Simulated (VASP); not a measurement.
Given:

```
CELL_PARAMETERS angstrom
      4.45152     0.00000     0.00000
      0.00000     4.45152     0.00000
      0.00000     0.00000     2.94186
ATOMIC_POSITIONS crystal
  Cr 0.00000 0.00000 0.50000
  Cr 0.50000 0.50000 0.00000
  O  0.19726 0.19726 0.00000
  O  0.80274 0.80274 0.00000
  O  0.30274 0.69726 0.50000
  O  0.69726 0.30274 0.50000
```

All values below come from PBE GGA, VASP's PBE PAW potentials (set 64) (plane waves; VASP). Settings: 400 eV cut-off, 5×5×7 Γ-centred mesh, Fermi-Dirac smearing of 0.10 eV, potentials Cr_pv O.

At this cut-off the stress carries a Pulay error, which pulls relaxed volumes low and can be as large as the stress itself, so the stress is no guide to how far the cell is from its PBE equilibrium volume. The run has a spin-polarised start. It ended ferromagnetic (4.0 μB per cell). Other spin orders were not tried in this run.

**Question.** Give the force on each atom (eV/Å).

**Answer.** 
```csv
atom,Fx,Fy,Fz
Cr1,0.000,0.000,0.000
Cr2,0.000,0.000,0.000
O3,-0.083,-0.083,0.000
O4,0.083,0.083,0.000
O5,0.083,-0.083,0.000
O6,-0.083,0.083,0.000
```

**Question.** Give the stress tensor in GPa (positive for a compressed cell).

**Answer.** 
```
 -8.79    0.00    0.00
  0.00   -8.79    0.00
  0.00    0.00  -10.68
```
The pressure is its mean diagonal, -9.42 GPa.

The structure comes from a computed database's CrO2 entry (P4_2/mnm); how it stands against other phases isn't given here. The cell was not relaxed at this level. The k-mesh is coarse (spacing up to 0.31 per Å, 2π included), so the numbers may not be converged in it.
